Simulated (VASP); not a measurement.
Input:

```
Pt
1.0
    5.60979     0.00000     0.00000
    0.00000     5.60979     0.00000
    0.00000     0.00000    20.11695
Pt
16
Direct
  0.25000   0.25000   0.35211
  0.75000   0.25000   0.35211
  0.25000   0.75000   0.35211
  0.75000   0.75000   0.35211
  0.00000   0.00000   0.45070
  0.50000   0.00000   0.45070
  0.00000   0.50000   0.45070
  0.50000   0.50000   0.45070
  0.25000   0.25000   0.54930
  0.75000   0.25000   0.54930
  0.25000   0.75000   0.54930
  0.75000   0.75000   0.54930
  0.00000   0.00000   0.64789
  0.50000   0.00000   0.64789
  0.00000   0.50000   0.64789
  0.50000   0.50000   0.64789
```

All values below come from PBE GGA, VASP's PBE PAW potentials (set 64) (plane waves; VASP 6.6.1). Run with PREC = Normal, EDIFF = 1E-5, 400 eV cut-off, 5×5×1 Γ-centred mesh, first-order Methfessel-Paxton smearing of 0.10 eV, potentials Pt.

Q: The ions are relaxed. Which structure does the run end with?

A: 
```
Pt
1.0
    5.60979     0.00000     0.00000
    0.00000     5.60979     0.00000
    0.00000     0.00000    20.11695
Pt
16
Cartesian
  1.40245   1.40245   7.14925
  4.20735   1.40245   7.14925
  1.40245   4.20735   7.14925
  4.20735   4.20735   7.14925
  0.00000   0.00000   9.07828
  2.80490   0.00000   9.07828
  0.00000   2.80490   9.07828
  2.80490   2.80490   9.07828
  1.40245   1.40245  11.03868
  4.20735   1.40245  11.03868
  1.40245   4.20735  11.03868
  4.20735   4.20735  11.03868
  0.00000   0.00000  12.96771
  2.80490   0.00000  12.96771
  0.00000   2.80490  12.96771
  2.80490   2.80490  12.96771
```

Q: How much energy does the relaxation gain?

A: The energy (σ→0) changes by -5.8 meV/atom, in 7 ionic steps.

The cell is a thin slab with vacuum, built from Pt (fcc): (100) face.
